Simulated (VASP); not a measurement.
OSZICAR of a VASP run on MnSb (NiAs type):

OSZICAR:
```
       N       E                     dE             d eps       ncg     rms          rms(c)
DAV:   1     0.315960005274E+03    0.31596E+03   -0.19014E+04  6240   0.145E+03
DAV:   2    -0.106892694914E+02   -0.32665E+03   -0.31617E+03  5761   0.399E+02
DAV:   3    -0.277300404348E+02   -0.17041E+02   -0.16494E+02  6879   0.986E+01
DAV:   4    -0.281120580936E+02   -0.38202E+00   -0.38055E+00  6201   0.142E+01
DAV:   5    -0.281196541455E+02   -0.75961E-02   -0.75876E-02  6561   0.238E+00    0.152E+01
DAV:   6    -0.294741527423E+02   -0.13545E+01   -0.33938E+01  6059   0.576E+01    0.191E+01
DAV:   7    -0.262702646553E+02    0.32039E+01   -0.13903E+01  5876   0.401E+01    0.592E+00
DAV:   8    -0.263393360276E+02   -0.69071E-01   -0.72588E-01  5859   0.465E+00    0.272E+00
DAV:   9    -0.263347828680E+02    0.45532E-02   -0.19435E-01  5978   0.367E+00    0.115E+00
DAV:  10    -0.263386311266E+02   -0.38483E-02   -0.14270E-02  6103   0.898E-01    0.713E-01
DAV:  11    -0.263386664896E+02   -0.35363E-04   -0.14722E-03  6273   0.295E-01    0.385E-01
DAV:  12    -0.263385239901E+02    0.14250E-03   -0.72998E-04  6543   0.231E-01    0.159E-01
DAV:  13    -0.263384645244E+02    0.59466E-04   -0.11970E-04  6021   0.880E-02    0.877E-02
DAV:  14    -0.263384879123E+02   -0.23388E-04   -0.30920E-05  6108   0.373E-02    0.285E-02
DAV:  15    -0.263384756338E+02    0.12278E-04   -0.23647E-06  6053   0.149E-02    0.107E-02
DAV:  16    -0.263384734188E+02    0.22151E-05   -0.31608E-07  5169   0.421E-03    0.252E-03
DAV:  17    -0.263384749270E+02   -0.15082E-05   -0.82769E-08  3063   0.221E-03    0.161E-03
DAV:  18    -0.263384747646E+02    0.16237E-06   -0.20789E-08  2863   0.100E-03    0.846E-04
DAV:  19    -0.263384747539E+02    0.10731E-07   -0.31104E-09  2869   0.504E-04
   1 F= -.27469741E+02 E0= -.27469741E+02  d E =0.000000E+00  mag=     6.0528
```

Which electronic solver shows in the log?

It is blocked Davidson (ALGO = Normal, or the opening steps of other solvers). The INCAR had ALGO = Normal.

How was spin treated?

Collinear spin (ISPIN = 2): the summary line carries one mag value, 6.05 μB in the cell.

Can the final energy be trusted as converged?

The calculation finished and met its thresholds. It stopped with EDIFF = 1E-7, NELM = 100 (PBE GGA with D3 dispersion (zero damping), plane waves, VASP's PBE PAW potentials (set 64)).

The compound is MnSb in the NiAs type structure. It was relaxed first, which changed the volume by -9 %.
